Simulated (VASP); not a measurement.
# Mg5Cu2O5 in VASP: relaxation of the atoms with PBE

Aim: the relaxation of the atoms of Mg5Cu2O5 with PBE.

All numbers are computed with VASP 6.6.1; they aren't measurements. Logs are shortened: lines on timing, memory, paths and dates and some standing lists are left out, and cuts for length are marked.

## Step 1: The structure

The cell holds a slab with vacuum, 12 atoms: a = 3.008 Å, b = 3.008 Å, c = 27.907 Å, α = 90.00°, β = 90.00°, γ = 90.00°.

The cell was built by a generator and needn't be a form met in nature.

## Step 2: Relaxation of the atoms, PBE

INCAR reads:

```
SYSTEM = Mg5Cu2O5
PREC = Accurate
ENCUT = 520
EDIFF = 1E-6
ISMEAR = 1
SIGMA = 0.2
LREAL = .False.
LASPH = .True.
NELM = 80
ALGO = Fast
ISIF = 2
LWAVE = .False.
LCHARG = .False.
GGA = PE
IBRION = 2
NSW = 40
EDIFFG = -0.02
KPAR = 8
```

KPOINTS reads:

```
regular mesh
0
Gamma
  14 14 1
  0 0 0
```

POSCAR reads:

```
Mg5Cu2O5
1.0
    3.0078079454      0.0000000000      0.0000000000
    0.0000000000      3.0078079454      0.0000000000
    0.0000000000      0.0000000000     27.9070000000
Mg O Cu
5 5 2
Direct
    0.0000000000      0.0000000000      0.3475830437
    0.5000000000      0.5000000000      0.4237947968
    0.0000000000      0.0000000000      0.5000065499
    0.5000000000      0.5000000000      0.5762183031
    0.0000000000      0.0000000000      0.6524300562
    0.5000000000      0.5000000000      0.3475830437
    1.0000000000      1.0000000000      0.4237947968
    0.5000000000      0.5000000000      0.5000065499
    1.0000000000      1.0000000000      0.5762183031
    0.5000000000      0.5000000000      0.6524300562
    0.5000000000      0.5000000000      0.7312633239
    0.5000000000      0.5000000000      0.2687497760
```

Potentials or basis: VASP PAW PBE potentials, release 64 (Mg, O, Cu).

Run with:

```
$ cat potpaw_PBE.64/Mg/POTCAR potpaw_PBE.64/O/POTCAR potpaw_PBE.64/Cu/POTCAR > POTCAR
$ mpirun -np 8 vasp_std > vasp.out
```

OUTCAR:

```text
SYSTEM = Mg5Cu2O5
   PREC = Accurate
   ENCUT = 520
   EDIFF = 1E-6
   ISMEAR = 1
   LREAL = .False.
   LASPH = .True.
   NELM = 80
   ISIF = 2
   GGA = PE
   IBRION = 2
   NSW = 40
   EDIFFG = -0.02

 ion  position               nearest neighbor table
   1  0.000  0.000  0.348-   7 2.13   6 2.13   6 2.13   6 2.13   6 2.13   2 3.01   2 3.01   2 3.01
                             2 3.01  12 3.06  12 3.06  12 3.06  12 3.06
   2  0.500  0.500  0.424-   8 2.13   6 2.13   7 2.13   7 2.13   7 2.13   7 2.13   3 3.01   3 3.01
                             3 3.01   3 3.01   1 3.01   1 3.01   1 3.01   1 3.01
   3  0.000  0.000  0.500-   7 2.13   8 2.13   8 2.13   8 2.13   8 2.13   9 2.13   2 3.01   2 3.01
                             2 3.01   2 3.01   4 3.01   4 3.01   4 3.01   4 3.01
   4  0.500  0.500  0.576-  10 2.13   9 2.13   9 2.13   9 2.13   9 2.13   8 2.13   5 3.01   5 3.01
                             5 3.01   5 3.01   3 3.01   3 3.01   3 3.01   3 3.01
   5  0.000  0.000  0.652-   9 2.13  10 2.13  10 2.13  10 2.13  10 2.13   4 3.01   4 3.01   4 3.01
                             4 3.01  11 3.06  11 3.06  11 3.06  11 3.06
   6  0.500  0.500  0.348-   2 2.13   1 2.13   1 2.13   1 2.13   1 2.13  12 2.20
   7  0.000  0.000  0.424-   3 2.13   1 2.13   2 2.13   2 2.13   2 2.13   2 2.13
   8  0.500  0.500  0.500-   2 2.13   3 2.13   3 2.13   3 2.13   3 2.13   4 2.13
   9  0.000  0.000  0.576-   5 2.13   4 2.13   4 2.13   4 2.13   4 2.13   3 2.13
  10  0.500  0.500  0.652-   4 2.13   5 2.13   5 2.13   5 2.13   5 2.13  11 2.20
  11  0.500  0.500  0.731-  10 2.20   5 3.06   5 3.06   5 3.06   5 3.06
  12  0.500  0.500  0.269-   6 2.20   1 3.06   1 3.06   1 3.06   1 3.06

  LATTYP: Found a simple tetragonal cell.
 ALAT       =     3.0078079454
 C/A-ratio  =     9.2781854781

  Lattice vectors:

 A1 = (   3.0078079454,   0.0000000000,   0.0000000000)
 A2 = (   0.0000000000,   3.0078079454,   0.0000000000)
 A3 = (   0.0000000000,   0.0000000000,  27.9070000000)

Analysis of symmetry for initial positions (statically):
=====================================================================
 Subroutine PRICEL returns:
 Original cell was already a primitive cell.

 Routine SETGRP: Setting up the symmetry group for a
 simple tetragonal supercell.

 Subroutine GETGRP returns: Found 16 space group operations
 (whereof  8 operations were pure point group operations)
 out of a pool of 16 trial point group operations.

The static configuration has the point symmetry C_4v.
 The point group associated with its full space group is D_4h.

Analysis of symmetry for dynamics (positions and initial velocities):
=====================================================================
 Subroutine PRICEL returns:
 Original cell was already a primitive cell.
[... 145 lines left out ...]
   EFERMI_NEDOS =   21; number of points for ismear=-14 and -15
   IALGO  =     68    algorithm
   IMIX   =      4    mixing-type and parameters
     AMIX     =   0.40;   BMIX     =  1.00
     AMIX_MAG =   1.60;   BMIX_MAG =  1.00
  volume/ion in A,a.u.               =      21.04       141.98
  Fermi-wavevector in a.u.,A,eV,Ry     =   1.025182  1.937313 14.299696  1.050998
  Thomas-Fermi vector in A             =   2.159009
   LORBIT       =      0    0 simple, 1 ext, 2 COOP (PROOUT), +10 PAW based schemes
   GGA     = PE    functional components
   LHFCALC =     F    Hartree Fock is set to
   AEXX    =    0.0000 exact exchange contribution
   IVDW    =     0    specifies the selected vdW correction
   LEPSILON=     F    determine dielectric tensor
   LRPA    =     F    only Hartree local field effects (RPA)
 conjugate gradient relaxation of ions
 non-spin polarized calculation
 RMM-DIIS sequential band-by-band and
 Methfessel and Paxton  Order N= 1 SIGMA  =   0.20
  energy-cutoff  :      520.00
  volume of cell :      252.47
 maximum number of plane-waves:      6839
 NGX is ok and might be reduce to    24
   NGX = 11   NGY = 11   NGZ =103

--------------------------------------- Ionic step        1  -------------------------------------------

 number of electron      61.9999995 magnetization

 Free energy of the ion-electron system (eV)
  ---------------------------------------------------
  ext. energy  EPLUGINS =         0.00000000
  ---------------------------------------------------
  free energy    TOTEN  =       -62.87455821 eV

  energy without entropy =      -62.87932780  energy(sigma->0) =      -62.87614807

------------------------ aborting loop because EDIFF is reached ----------------------------------------

  FORCE on cell =-STRESS in cart. coord.  units (eV):
  Direction    XX          YY          ZZ          XY          YZ          ZX
  --------------------------------------------------------------------------------------
  -------------------------------------------------------------------------------------
  Total       -5.7470458     -5.7470458      0.5077558      0.0000000      0.0000000     -0.0000000
  in kB      -36.4705142    -36.4705142      3.2221973      0.0000000      0.0000000     -0.0000000
  external PRESSURE =     -23.2396104 kB  Pullay stress =       0.0000000 kB
[... 355 lines left out ...]
--------------------------------------- Ionic step        9  -------------------------------------------

 number of electron      62.0000000 magnetization

 Free energy of the ion-electron system (eV)
  ---------------------------------------------------
  ext. energy  EPLUGINS =         0.00000000
  ---------------------------------------------------
  free energy    TOTEN  =       -62.89332296 eV

  energy without entropy =      -62.89824944  energy(sigma->0) =      -62.89496512

 E-fermi :   0.2540     XC(G=0):  -6.3147

 val. band max:        0.1450725409   @ k =   0.3571   0.1429   0.0000
 cond. band min:       0.3241351102   @ k =   0.2857   0.2857   0.0000
 fundamental gap:      0.1790625693
 Fermi energy:         0.2539551027

 k-point     1 :       0.0000    0.0000    0.0000
  band No.  band energies     occupation
      1     -19.0935      2.00000
      2     -18.8483      2.00000
      3     -18.5163      2.00000
      4     -18.0910      2.00000
      5     -17.8069      2.00000
      6      -5.9862      2.00000
[... 973 lines left out ...]
     37       6.6421      0.00000
     38       7.0880      0.00000

 [... further k-points ...]

------------------------ aborting loop because EDIFF is reached ----------------------------------------

  FORCE on cell =-STRESS in cart. coord.  units (eV):
  Direction    XX          YY          ZZ          XY          YZ          ZX
  --------------------------------------------------------------------------------------
  -------------------------------------------------------------------------------------
  Total       -5.9501546     -5.9501546      0.1132009      0.0000000      0.0000000      0.0000000
  in kB      -37.7594340    -37.7594340      0.7183680      0.0000000      0.0000000      0.0000000
  external PRESSURE =     -24.9335000 kB  Pullay stress =       0.0000000 kB
[... 27 lines left out ...]
  FREE ENERGIE OF THE ION-ELECTRON SYSTEM (eV)
  ---------------------------------------------------
  free  energy   TOTEN  =       -62.8933229619 eV

  energy  without entropy=      -62.8982494439  energy(sigma->0) =      -62.89496512

 reached required accuracy - stopping structural energy minimisation
```

OSZICAR:

```text
N       E                     dE             d eps       ncg     rms          rms(c)
DAV:   1     0.687414145121E+03    0.68741E+03   -0.25615E+04  2736   0.154E+03
DAV:   2     0.738686374691E+02   -0.61355E+03   -0.55060E+03  3212   0.380E+02
DAV:   3    -0.642032601178E+02   -0.13807E+03   -0.13534E+03  4072   0.202E+02
[... 76 lines left out ...]
       N       E                     dE             d eps       ncg     rms          rms(c)
DAV:   1    -0.628932511740E+02   -0.53706E-04   -0.12600E-01  2922   0.143E+00    0.160E-02
RMM:   2    -0.628933010634E+02   -0.49889E-04   -0.56558E-04  3322   0.209E-01    0.782E-03
RMM:   3    -0.628933208506E+02   -0.19787E-04   -0.21118E-04  2674   0.812E-02    0.760E-03
RMM:   4    -0.628933231553E+02   -0.23048E-05   -0.34376E-05  2300   0.359E-02    0.788E-03
RMM:   5    -0.628933229619E+02    0.19342E-06   -0.22508E-06  1759   0.102E-02
   9 F= -.62893323E+02 E0= -.62894965E+02  d E =-.125500E-03
```

Wall time 4.6 min (8 MPI ranks of Intel Xeon Platinum 8559C (Emerald Rapids), shared host); peak memory 0.59 GiB.

Results:

| Property | Result |
| --- | --- |
| Free energy | -62.8933 eV |
| Energy gained by relaxing | 1.6 meV/atom |
| Ionic steps | 9 |
| Largest force after relaxing | 0.014 eV/Å |
| Band gap on the k mesh | none (metal or under the smearing width) |

Forces in eV/Å, atoms in the order of the input:
```
Mg   0.000  0.000  0.006
Mg   0.000  0.000 -0.012
Mg   0.000  0.000  0.000
Mg   0.000  0.000  0.012
Mg   0.000  0.000 -0.006
O    0.000  0.000  0.004
O    0.000  0.000 -0.014
O    0.000  0.000  0.000
O    0.000  0.000  0.014
O    0.000  0.000 -0.004
Cu   0.000  0.000  0.013
Cu   0.000  0.000 -0.013
```

Step by step:
```csv
step,energy change (eV),largest force (eV/Å),pressure (GPa)
1,0.0000,0.4264,-2.32
2,-0.0174,0.1046,-2.45
3,-0.0175,0.1090,-2.45
4,-0.0183,0.0336,-2.46
5,-0.0183,0.0376,-2.47
6,-0.0185,0.0277,-2.45
7,-0.0186,0.0283,-2.49
8,-0.0186,0.0247,-2.48
9,-0.0188,0.0137,-2.49
```

Final structure:
```xyz
12
Lattice="3.0078 0.0000 0.0000 0.0000 3.0078 0.0000 0.0000 0.0000 27.9070" Properties=species:S:1:pos:R:3 pbc="T T T"
Mg    3.0078    3.0078    9.6794
Mg    1.5039    1.5039   11.8390
Mg    3.0078    3.0078   13.9537
Mg    1.5039    1.5039   16.0684
Mg    3.0078    3.0078   18.2280
O     1.5039    1.5039    9.7206
O     3.0078    0.0000   11.8307
O     1.5039    1.5039   13.9537
O     3.0078    3.0078   16.0767
O     1.5039    1.5039   18.1867
Cu    1.5039    1.5039   20.4234
Cu    1.5039    1.5039    7.4840
```

Caveat: the run has no spin polarisation; semilocal functionals often make such compounds metallic where correlation or magnetic order opens a gap, which also shifts bond lengths.
